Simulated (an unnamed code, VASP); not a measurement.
**Pt2SeS: VASP beside the unnamed code**

Wanted: the spread between two codes on one cell, functional and k mesh. The cell is generated by rule, not measured, and may not be a known phase. Of the first pair: The cell is taken from a series of runs on this material, whose earlier steps may have relaxed, scaled, displaced or heated it; both programs get it as it stands.

Program: the unnamed code. Level of theory: plane waves, with VASP 6.6.1 beside it; PBEsol, PBE and PBE with D3(BJ). Results are calculated unless marked as measured.

**1. The starting structure**

The structure is tetragonal, space group P-4m2 (No. 115). Conventional cell: a = 3.571 Å, b = 3.571 Å, c = 6.223 Å, α = 90.00°, β = 90.00°, γ = 90.00°. Pt has 2 S at 2.32 Å and 2 Se at 2.41 Å nearest. Nearest to S lie 4 Pt at 2.32 Å. Nearest to Se lie 4 Pt at 2.41 Å. Farther neighbours and most contacts between anions are not listed.

As a file:

```
Pt S Se
1.0
     3.57091    0.00000    0.00000
     0.00000    3.57091    0.00000
     0.00000    0.00000    6.22323
Pt S Se
2 1 1
Direct
  0.00000 0.50000 0.01079
  0.50000 0.00000 0.48921
  0.00000 0.00000 0.25000
  0.00000 0.00000 0.75000
```

**2. VASP: relaxation of cell and atoms, PBEsol**

The relaxed volume is the usual yardstick between codes: in a stiff, nearly cubic crystal its relative difference is about their pressure difference at one cell divided by the bulk modulus.

Lines of VASP's logs that name or quote its potential files are left out.

Input file INCAR:

```
SYSTEM = Pt2SeS
PREC = Accurate
ENCUT = 500
EDIFF = 1E-07
NELM = 120
ISMEAR = 0
SIGMA = 0.01
LREAL = .FALSE.
ALGO = Normal
GGA = PS
NBANDS = 22
LASPH = .TRUE.
LORBIT = 11
LWAVE = .FALSE.
LCHARG = .FALSE.
ISIF = 3
IBRION = 2
NSW = 80
EDIFFG = -0.005
GGA_COMPAT = .FALSE.
NELMIN = 4
EFERMI = MIDGAP
KPAR = 2
```

Input file POSCAR:

```
Pt2SeS
1.0
    3.5709140000      0.0000000000      0.0000000000
    0.0000000000      3.5709140000      0.0000000000
    0.0000000000      0.0000000000      6.2232340000
Pt S Se
2 1 1
Direct
    0.0000000000      0.5000000000      0.0107875584
    0.5000000000      0.0000000000      0.4892122810
    0.0000000000      0.0000000000      0.2499999197
    0.0000000000      0.0000000000      0.7499999197
```

Input file KPOINTS:

```
Automatic mesh
0
Gamma
8 8 6
0 0 0
```

Potentials, in the order of the species: Pt, S and Se (PBE family, release 64).

Started as:

```console
> mpirun -np 2 vasp_std
```

Numbers of over 12 decimals in the logs are rounded to 6 here.

The program printed:

```text
[banner, memory and clock lines left out]
running    2 mpi-ranks, on    1 nodes
 distrk:  each k-point on    1 cores,    2 groups
 distr:  one band on    1 cores,    1 groups

 POSCAR found type information on POSCAR PtS Se
 POSCAR found :  3 types and       4 ions
|                                                                             |
|               ----> ADVICE to this user running VASP <----                  |
|                                                                             |
|     You enforced a specific xc type in the INCAR file but a different       |
|     [... a line on the potential file left out ...]
|     I HOPE YOU KNOW WHAT YOU ARE DOING!                                     |
|                                                                             |

 LDA part: xc-table for (Slater+PW92), standard interpolation
 POSCAR, INCAR and KPOINTS ok, starting setup
 FFT: planning ... GRIDC
 FFT: planning ... GRID_SOFT
 FFT: planning ... GRID
 WAVECAR not read
 entering main loop
       N       E                     dE             d eps       ncg     rms          rms(c)
DAV:   1     0.171214438980E+03    0.17121E+03   -0.14729E+04  2640   0.127E+03
DAV:   2    -0.155503145530E+02   -0.18676E+03   -0.17477E+03  3074   0.255E+02
DAV:   3    -0.243407275082E+02   -0.87904E+01   -0.86302E+01  3284   0.547E+01
DAV:   4    -0.244737356659E+02   -0.13301E+00   -0.13285E+00  2978   0.750E+00
DAV:   5    -0.244760604586E+02   -0.23248E-02   -0.23244E-02  3264   0.989E-01    0.180E+01
DAV:   6    -0.236307722173E+02    0.84529E+00   -0.28438E+00  2718   0.139E+01    0.917E+00
DAV:   7    -0.235294609543E+02    0.10131E+00   -0.24696E-01  2844   0.437E+00    0.435E+00
DAV:   8    -0.235050868228E+02    0.24374E-01   -0.52557E-02  3102   0.172E+00    0.471E-01
DAV:   9    -0.235042590841E+02    0.82774E-03   -0.34891E-03  2904   0.437E-01    0.252E-01
DAV:  10    -0.235042629804E+02   -0.38963E-05   -0.10150E-03  2988   0.192E-01    0.481E-02
DAV:  11    -0.235042517688E+02    0.11212E-04   -0.34497E-05  3054   0.360E-02    0.273E-02
DAV:  12    -0.235042477545E+02    0.40143E-05   -0.17938E-05  2994   0.248E-02    0.903E-03
DAV:  13    -0.235042476231E+02    0.13139E-06   -0.12181E-06  3084   0.827E-03    0.443E-03
DAV:  14    -0.235042478082E+02   -0.18504E-06   -0.35957E-07  2970   0.485E-03    0.104E-03
DAV:  15    -0.235042477869E+02    0.21284E-07   -0.39361E-08  1536   0.122E-03
   1 F= -.23504248E+02 E0= -.23504248E+02  d E =-.235042E+02
[...]
2 F= -.23504321E+02 E0= -.23504321E+02  d E =-.733554E-04
[...]
3 F= -.23504744E+02 E0= -.23504744E+02  d E =-.496325E-03
[...]
4 F= -.23505065E+02 E0= -.23505065E+02  d E =-.320665E-03
[...]
5 F= -.23505100E+02 E0= -.23505100E+02  d E =-.355698E-03
[...]
6 F= -.23505100E+02 E0= -.23505100E+02  d E =-.356020E-03
[...]
7 F= -.23505100E+02 E0= -.23505100E+02  d E =-.355939E-03
 curvature:  -0.91 expect dE=-0.314E-05 dE for cont linesearch -0.134E-06
 ZBRENT: accuracy reached
 trial: gam=-0.02382 g(F)=  0.280E-05 g(S)=  0.656E-06 ort = 0.102E-04 (trialstep = 0.984E+00)
 search vector abs. value=  0.337E-05
 bond charge predicted
       N       E                     dE             d eps       ncg     rms          rms(c)
DAV:   1    -0.235051046036E+02   -0.45313E-05   -0.80703E-04  2640   0.152E-01    0.140E-02
DAV:   2    -0.235051017961E+02    0.28075E-05   -0.24317E-05  2718   0.375E-02    0.537E-03
DAV:   3    -0.235051014151E+02    0.38103E-06   -0.80852E-07  3138   0.685E-03    0.289E-03
DAV:   4    -0.235051011856E+02    0.22947E-06   -0.58530E-07  2694   0.389E-03    0.144E-03
DAV:   5    -0.235051011489E+02    0.36772E-07   -0.22830E-08  1362   0.964E-04
   8 F= -.23505101E+02 E0= -.23505101E+02  d E =-.109785E-05
 trial-energy change:   -0.000001  1 .order   -0.000001   -0.000003    0.000001
 step:   0.8219(harm=  0.8219)  dis= 0.00022  next Energy=   -23.505101 (dE=-0.132E-05)
 reached required accuracy - stopping structural energy minimisation
```

Parts of OUTCAR (step 2):

```text
ion  position               nearest neighbor table
   1  0.000  0.500  0.011-   3 2.32   3 2.32   4 2.41   4 2.41
   2  0.500  0.000  0.489-   3 2.32   3 2.32   4 2.41   4 2.41
   3  0.000  0.000  0.250-   2 2.32   2 2.32   1 2.32   1 2.32
   4  0.000  0.000  0.750-   1 2.41   1 2.41   2 2.41   2 2.41

  LATTYP: Found a simple tetragonal cell.
 ALAT       =     3.5709140000
 C/A-ratio  =     1.7427566164

 Subroutine GETGRP returns: Found  8 space group operations
 (whereof  4 operations were pure point group operations)

The static configuration has the point symmetry C_2v.
 The point group associated with its full space group is D_2d.

 Found     60 irreducible k-points:

   k-points           NKPTS =     60   k-points in BZ     NKDIM =     60   number of bands    NBANDS=     22

   dimension x,y,z NGX =    28 NGY =   28 NGZ =   48
   dimension x,y,z NGXF=    56 NGYF=   56 NGZF=   96

   ENCUT  =  500.0 eV  36.75 Ry    6.06 a.u.   6.51  6.51 11.35*2*pi/ulx,y,z

   NELECT =      32.0000    total number of electrons

 k-points in reciprocal lattice and weights: Automatic mesh
   0.00000000  0.00000000  0.00000000       0.003
   0.12500000  0.00000000  0.00000000       0.010
   0.25000000  0.00000000  0.00000000       0.010
   0.37500000  0.00000000  0.00000000       0.010
   0.50000000  0.00000000  0.00000000       0.005
   0.12500000  0.12500000  0.00000000       0.010
   0.25000000  0.12500000  0.00000000       0.021
   0.37500000  0.12500000  0.00000000       0.021
   0.50000000  0.12500000  0.00000000       0.010
[...]
0.50000000  0.37500000  0.50000000       0.010
   0.50000000  0.50000000  0.50000000       0.003

 average (electrostatic) potential at core
       1 -67.4338       2 -67.4338       3 -86.5089       4 -52.8549

 E-fermi :   6.0510

 k-point     1 :       0.0000    0.0000    0.0000
  band No.  band energies     occupation
    ...
     12       3.9314      2.00000
     13       3.9604      2.00000
     14       3.9995      2.00000
     15       4.2228      2.00000
     16       5.0355      2.00000
     17       9.3200      0.00000
     18       9.5643      0.00000
     19       9.5643      0.00000
     20      11.1348      0.00000
     21      12.9111      0.00000
    ...

 k-point     2 :       0.1250    0.0000    0.0000
  band No.  band energies     occupation
    ...
     12       3.9266      2.00000
     13       3.9907      2.00000
     14       4.1983      2.00000
     15       4.6136      2.00000
     16       5.1951      2.00000
     17       8.9042      0.00000
     18       9.4603      0.00000
     19       9.6995      0.00000
     20      11.6840      0.00000
     21      11.8008      0.00000
    ...

 k-point     3 :       0.2500    0.0000    0.0000
  band No.  band energies     occupation
    ...
     12       3.9854      2.00000
     13       4.0959      2.00000
     14       4.4679      2.00000
     15       5.2138      2.00000
     16       5.3266      2.00000
     17       8.4379      0.00000
     18       9.2077      0.00000
     19       9.6340      0.00000
     20      10.4441      0.00000
     21      12.4571      0.00000
    ...

  Total       -0.0068809     -0.0068809     -0.0038587      0.0000000      0.0000000      0.0000000
  in kB       -0.1395467     -0.1395467     -0.0782559      0.0000000      0.0000000      0.0000000
  external PRESSURE =      -0.1191164 kB  Pullay stress =       0.0000000 kB

  energy-cutoff  :      500.00
  volume of cell :       79.00
      direct lattice vectors                 reciprocal lattice vectors
     3.558745954  0.000000000  0.000000000     0.280997861  0.000000000  0.000000000
     0.000000000  3.558745954  0.000000000     0.000000000  0.280997861  0.000000000
     0.000000000  0.000000000  6.237967002     0.000000000  0.000000000  0.160308639

 POSITION                                       TOTAL-FORCE (eV/Angst)
 -----------------------------------------------------------------------------------
      0.00000      1.77937      0.06704         0.000000      0.000000      0.000287
      1.77937      0.00000      3.05194         0.000000      0.000000     -0.000287
      0.00000      0.00000      1.55949         0.000000      0.000000      0.000000
      0.00000      0.00000      4.67847         0.000000      0.000000     -0.000000
 -----------------------------------------------------------------------------------
    total drift:                                0.000000      0.000000      0.000000

  FREE ENERGIE OF THE ION-ELECTRON SYSTEM (eV)
  ---------------------------------------------------
  free  energy   TOTEN  =       -23.5051011489 eV

  energy  without entropy=      -23.5051011489  energy(sigma->0) =      -23.50510115

 reached required accuracy - stopping structural energy minimisation

 total charge
# of ion       s       p       d       tot
------------------------------------------
    1        0.699   0.569   8.159   9.427
    2        0.699   0.569   8.159   9.427
    3        1.309   2.315   0.000   3.624
    4        1.435   2.335   0.120   3.890
--------------------------------------------------
tot          4.143   5.788  16.438  26.369

[... 3 further parts left out ...]
```

CONTCAR:

```
Pt2SeS
   1.00000000000000
     3.5587459538777448    0.0000000000000000    0.0000000000000000
     0.0000000000000000    3.5587459538777448    0.0000000000000000
     0.0000000000000000    0.0000000000000000    6.2379670023120211
  Pt              S               Se
     2     1     1
Direct
     0.0000000000000000    0.5000000000000000    0.0107474403509531
     0.5000000000000000    0.0000000000000000    0.4892523990490443
     0.0000000000000000    0.0000000000000000    0.2499999197000022
     0.0000000000000000    0.0000000000000000    0.7499999197000022
```

The run keeps the 8 symmetry operations of its start, so it cannot find a distortion of lower symmetry.

**3. The unnamed code: relaxation of cell and atoms, PBEsol**

The unnamed code runs on its default PAW (the set named soft_2) files.

The same cell, functional, mesh and smearing now go to the unnamed code, which takes its cutoff from its data sets.

Input file input.yaml:

```yaml
crystal:
  lattice:
    - [3.5709144298, 0.0, 0.0]
    - [0.0, 3.5709144298, 0.0]
    - [0.0, 0.0, 6.2232335768]
  atoms:
    - { symbol: Pt, position: [0.0, 0.5, 0.0107876832] }
    - { symbol: Pt, position: [0.5, 0.0, 0.4892123168] }
    - { symbol: S, position: [0.0, 0.0, 0.25] }
    - { symbol: Se, position: [0.0, 0.0, 0.75] }
kpoints:
  mp_grid: { grid: [8, 8, 6] }
hamiltonian:
  xc: pbesol
scf:
  occupations: { method: gaussian, width: 0.01 }
output:
  forces: true
  stress: true
  eigenvalues: true
  write_density: true
  write_potential: true
  elf: true
  volumetric_format: npy
relax:
  adjacent_minimum: "off"
  f_tol: 0.005
  max_steps: 80
  cell: { stress_tol: 0.05 }
```

Started as:

```console
> dft run input.yaml --threads 8 --pin off --max-ram 14336MiB --backend cpu --events-out ev --progress --plain --runs-dir out
```

The program printed:

```text
Engine: dft, aarch64-unknown-linux-gnu
Pseudopotentials: kind: paw
Pseudopotential: Pt, paw, valence charge 18, recommended cutoff 420 eV (normal), Pt.paw
Pseudopotential: S, paw, valence charge 6, recommended cutoff 420 eV (normal), S.paw
Pseudopotential: Se, paw, valence charge 16, recommended cutoff 420 eV (normal), Se.paw
Functional definition: PBEsol
  exchange = pbesol_x
  correlation = pbesol_c
Crystal: 4 atoms, lattice volume = 79.355 Å³
Basis set: ecut = 420 eV, 1537 PW (Γ), exchange–correlation on 48×48×90 points (8 copies of the dense FFT grid, shifted against one another)
Bands: 35, of which v1, the nominal top of the filled ones, is band 29 counted from 1 (28 counted from 0)
Symmetry: 8 space group operations
Space group: P-4m2 (ITA 115), of the structure as read, at distance tolerance 4.3e-5 Å
k-points: 60 of 384 (time reversal used)
Non-local potential: Pt, projectors of the file, l = 0: 3, l = 1: 2, l = 2: 2, l = 3: 1
Non-local potential: S, projectors of the file, l = 0: 2, l = 1: 2, l = 2: 2
Non-local potential: Se, projectors of the file, l = 0: 2, l = 1: 2, l = 2: 3, l = 3: 1
PAW form: soft (Blöchl's): semilocal exchange-correlation on the pseudo side does not see the compensation charge
PAW frozen core: Pt, regenerated for the run's functional, and the local potential with it (the file was generated under x = pbe(κ = 0.804, μ = 0.219515), c = pbe(β = 0.066725))
PAW frozen core: S, regenerated for the run's functional, and the local potential with it (the file was generated under x = pbe(κ = 0.804, μ = 0.219515), c = pbe(β = 0.066725))
PAW frozen core: Se, regenerated for the run's functional, and the local potential with it (the file was generated under x = pbe(κ = 0.804, μ = 0.219515), c = pbe(β = 0.066725))
PAW one-centre angular grid: Pt, 590 points (default); XC on 64 Gauss nodes
PAW one-centre angular grid: S, 110 points (default); XC on 64 Gauss nodes
PAW one-centre angular grid: Se, 590 points (default); XC on 64 Gauss nodes
Initial density: superposition of atomic densities (neutral atoms: chi_scale 0, normalization atom), corrected by the library's trained network
Initial wavefunctions: pseudopotential atomic-orbital guess
Functional: x = pbesol(κ = 0.804, μ = 0.123457), c = pbesol(β = 0.046)
SCF iter   1: F=—  HF=-31078.126202 eV  |F-HF|=—  |Δ(HF+E_count)|=         —  Δρ=6.03e-3  dr2=4.29e-2  ethr=1.77e-3  ⟨swp⟩=6.1  Hψ=8450  notcnv=0
preconditioner: auto → Resta (q_TF=auto, 2.589 Å⁻¹)  ε∞=7.6  [insulator: Δε(μ)=0.277 eV  Ē_g=9.186 eV  σ=0.010 eV  W_gap=1.00  n_scr=20 (ndim 8)  ℏωp=23.6 eV  f_vac=0.037  D(μ)=0.00/eV (n_scr^D=0)  ε∞_Penn≈7.6]
SCF iter   2: F=—  HF=-31078.118704 eV  |F-HF|=—  |Δ(HF+E_count)|=   7.50e-3  Δρ=2.57e-3  dr2=6.75e-3  ethr=7.40e-5  ⟨swp⟩=2.9  Hψ=3732  notcnv=0  defer=96
SCF iter   3: F=—  HF=-31078.117630 eV  |F-HF|=—  |Δ(HF+E_count)|=   1.07e-3  Δρ=9.07e-4  dr2=9.39e-4  ethr=1.16e-5  ⟨swp⟩=2.0  Hψ=3088  notcnv=0  defer=96
SCF iter   4: F=—  HF=-31078.117616 eV  |F-HF|=—  |Δ(HF+E_count)|=   1.37e-5  Δρ=3.21e-4  dr2=1.31e-4  ethr=1.62e-6  ⟨swp⟩=2.5  Hψ=3213  notcnv=0  defer=96
SCF iter   5: F=—  HF=-31078.117637 eV  |F-HF|=—  |Δ(HF+E_count)|=   2.08e-5  Δρ=1.18e-4  dr2=1.35e-5  ethr=2.25e-7  ⟨swp⟩=2.0  Hψ=3282  notcnv=0  defer=96
SCF iter   6: F=—  HF=-31078.117666 eV  |F-HF|=—  |Δ(HF+E_count)|=   2.89e-5  Δρ=3.93e-5  dr2=1.58e-6  ethr=2.33e-8  ⟨swp⟩=2.0  Hψ=3264  notcnv=0  defer=96
SCF iter   7: F=-31078.117666 eV  HF=-31078.117666 eV  |F-HF|=4.03e-8  |Δ(HF+E_count)|=   4.92e-8  Δρ=1.29e-5  dr2=9.99e-8  ethr=1.72e-10  ⟨swp⟩=10.3  Hψ=14820  notcnv=0
SCF 1 converged in 7 iterations: F = -31078.117666 eV  dr2 = 9.99e-8
  greatest PAW one-centre occupation: 1.000 electrons in one spin orbital (limit 2), on the Se atom at site 3 (counted from 0), in its partial waves of l = 2
relax step   1: F+E_penalty+E_count = -31078.11766581 eV  Δ(F+E_penalty+E_count) = +0.000e0 eV  max|allowed force component| = 1.009e-2 eV/Å  Δτ_max = 0.0000 Å  P = -0.444 GPa  Ω = 79.355 Å³  (7 SCF iters, dr2 threshold 1.00e-7 eV, accepted)
[...]
relax step   2: F+E_penalty+E_count = -31078.11849464 eV  Δ(F+E_penalty+E_count) = -8.288e-4 eV  max|allowed force component| = 2.179e-2 eV/Å  Δτ_max = 0.0013 Å  P = +0.115 GPa  Ω = 78.902 Å³  energy of the carried Pulay correction = +1.123e-4 eV  (5 SCF iters, dr2 threshold 4.00e-7 eV, accepted)
[...]
relax step   3: F+E_penalty+E_count = -31078.11854473 eV  Δ(F+E_penalty+E_count) = -5.008e-5 eV  max|allowed force component| = 4.431e-3 eV/Å  Δτ_max = 0.0008 Å  P = -0.004 GPa  Ω = 78.996 Å³  energy of the carried Pulay correction = +8.898e-5 eV  (4 SCF iters, dr2 threshold 5.13e-8 eV, accepted)
[...]
relax step   4: F+E_penalty+E_count = -31078.11847137 eV  Δ(F+E_penalty+E_count) = +7.336e-5 eV  max|allowed force component| = 4.440e-3 eV/Å  Δτ_max = 0.0000 Å  P = -0.003 GPa  Ω = 78.996 Å³  stress off target by 6.73e-3 GPa  SCF on the basis re-selected at this cell (its energy is not comparable with the rows above)  (5 SCF iters)
basis re-selected at this cell: Δ(F+E_penalty+E_count) = +7.336e-5 eV, ΔP = +0.000 GPa vs the last step (what re-selecting the basis moved, of the pressure what is left beyond the Pulay correction that the steps carried, after the strain that the cell walked since its last selection, with what the two solves' SCF thresholds leave and, on support functions, any second-order correction that the steps lacked; it is no m [...]
SCF converged after 5 iterations
Free energy (F): -31078.118471 eV
Harris-Foulkes:  -31078.118471 eV  (|F-HF|=7.28e-12)
Internal energy: -31078.118471 eV  (E = F + TS)
E sigma→0 (E₀):  -31078.118471 eV
Fermi energy:    12.441645 eV
--- Per-component energies (eV) ---
  E_band       = -933.723244
  E_kinetic    = 1506.013094
  E_local      = -7180.229201  (includes V_loc(G=0)·N_el)
  E_nonlocal   = -156.460398
  E_hartree    = 3030.891549
  E_xc         = -720.558705
  E_vxc        = -790.938416  (∫ρ·V_xc dr)
  E_paw        = -21087.259920  (= ΣΔE_a)
  E_vpaw       = -373.891285  (= ΣTr[D̂ρ^β])
  E_aug_tail   = -0.000233  (compensation charges beyond the density's cutoff)
  E_ewald      = -6472.159019
  E_core_change = 1.644362  (= ΣΔE_core)
  E_smearing   = -0.000000  (= −TS)
  E_closure    = -0.000000  (closes the sum)
  Σ components = -31078.118471   (vs F -31078.118471, Δ=0.00e0)
--- Forces (eV/Å), atoms counted from 1 ---
  atom   1  Pt     0.00000000    -0.00000000     0.00444038
  atom   2  Pt     0.00000000    -0.00000000    -0.00444038
  atom   3  S     -0.00000000     0.00000000    -0.00000000
  atom   4  Se     0.00000000    -0.00000000     0.00000000
  max |Σ_I F_I| component: 2.29e-16 eV/Å
--- Stress (GPa, compression-positive) ---
       -0.006727      -0.000000       0.000000
       -0.000000      -0.006727      -0.000000
        0.000000      -0.000000       0.003302
  P = ⅓ Tr σ = -0.0034 GPa (-0.034 kbar)
--- Band table (eV; the first three rows and the last of 60) ---
  k-point 0: bands = [... 25 lower, 10.3272, 10.3889, 10.5911, 11.4412, 15.7069, 15.9672, 15.9672, 17.5022, ... 2 higher]
  k-point 1: bands = [... 25 lower, 10.5754, 10.9119, 10.9119, 11.1521, 15.4955, 15.4955, 16.1753, 17.6411, ... 2 higher]
  k-point 2: bands = [... 25 lower, 10.5358, 10.7028, 11.7145, 11.7145, 14.5847, 14.5847, 17.1093, 17.9339, ... 2 higher]
  k-point 59: bands = [... 25 lower, 11.4074, 11.4074, 12.1303, 12.1303, 13.5206, 14.4730, 15.4544, 15.7183, ... 2 higher]
--- Relaxed structure (3 steps of the walk, 3 accepted, 1 SCFs on fresh bases) ---
  F+E_penalty+E_count = -31078.11847137 eV   max|allowed force component| = 4.440e-3 eV/Å   (the final SCF, on the basis selected at the relaxed cell)
  cell:  # Å, volume = 78.9961 Å³
    - [3.559209, 0.0, 0]
    - [0.0, 3.559209, 0.0]
    - [0, 0.0, 6.235891]
  atoms:
    - { symbol: Pt, position: [0, 0.5, 0.010714] }
    - { symbol: Pt, position: [0.5, 0.0, 0.489286] }
    - { symbol: S, position: [0, 0.0, 0.250000] }
    - { symbol: Se, position: [0, 0.0, 0.750000] }
```

The job ended after 15 s (8 threads of Arm Neoverse N1, shared host; peak memory 0.54 GiB).

**4. Differences**

Known differences besides the potentials themselves: the data sets hold 58 valence electrons in the unnamed code (on its default PAW (the set named soft_2) files) and 32 in VASP; the cutoff is 420 eV in the unnamed code and 500 eV in VASP; the unnamed code makes its cores anew for this functional, VASP keeps those of its PBE data sets; the unnamed code adds a Pulay correction to the stress that steers its cell, VASP none. Total energies have different zeros and are not compared.

Both answers:

```tsv
quantity	unnamed code	VASP	difference
volume (Å³)	79.00	79.00	-0.01 %
edge a after relaxation, in the typed setting (Å)	3.559	3.559	+0.01 %
edge c after relaxation, in the typed setting (Å)	6.236	6.238	-0.03 %
```

(Continued in part 2 of 2.)

[Lines on the potential files, build, host, timing and source positions are cut from VASP's logs without a mark.]

[Logs are printed without paths, hosts, clocks, repeated set-up lines and the standing remarks that a program may print on its own settings, such as how far it seeks lower states.]

[Hosts, paths, dates, database ids (printed as entryN), source tags and the programs' standing remarks are cut or masked in the printed files.]

[VASP runs that did not converge can be left out without a line of their own.]
